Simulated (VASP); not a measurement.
These are optB88-vdW, VASP's PBE PAW potentials (set 64) (plane waves; VASP) values and carry that method's errors.

VASP input:

INCAR:
```
LWAVE = .FALSE.
ISIF = 2   # forces and stress, cell fixed
LASPH = .TRUE.
LMAXMIX = 4   # l cut-off of mixed one-centre charges
EDIFF = 1E-7   # SCF stop (eV)
NELM = 100
LCHARG = .FALSE.
AGGAC = 0.0
LUSE_VDW = .TRUE.
PARAM1 = 0.1833333333
PARAM2 = 0.22
LREAL = .FALSE.   # projection in real space or not
GGA = BO
SYSTEM = Al3Sc
ALGO = Normal   # blocked Davidson
ENCUT = 520   # plane-wave cut-off (eV)
SIGMA = 0.1
PREC = Accurate
ISMEAR = 1
```

File POSCAR:
```
Al3Sc
1
    4.1816218657     0.0000000000     0.0000000000
    0.0000000000     4.1816218657     0.0000000000
    0.0000000000     0.0000000000     4.1816218657
Sc Al
1 3
Direct
  0.0000000000   0.0000000000   0.0000000000
  0.0000000000   0.5000000000   0.5000000000
  0.5000000000   0.0000000000   0.5000000000
  0.5000000000   0.5000000000   0.0000000000
```

File KPOINTS:
```
Automatic mesh
0
Gamma
8 8 8
0 0 0
```

POTCAR, in this order: Sc_sv Al (PBE.64 set). Program: vasp_std.

**Question.** What will the output report for the number of irreducible k-points (NKPTS), largest plane-wave count, number of space-group operations, FFT grid (NGX, NGY, NGZ)?

**Answer.** 
The number of irreducible k-points (NKPTS) is 35 and the largest plane-wave count is 1996. The number of space-group operations is 48 and the FFT grid (NGX, NGY, NGZ) comes out as 32 × 32 × 32.

The compound is Al3Sc in the L1_2 structure. This cell is one point of a volume scan, at 1.06 of the reference volume.
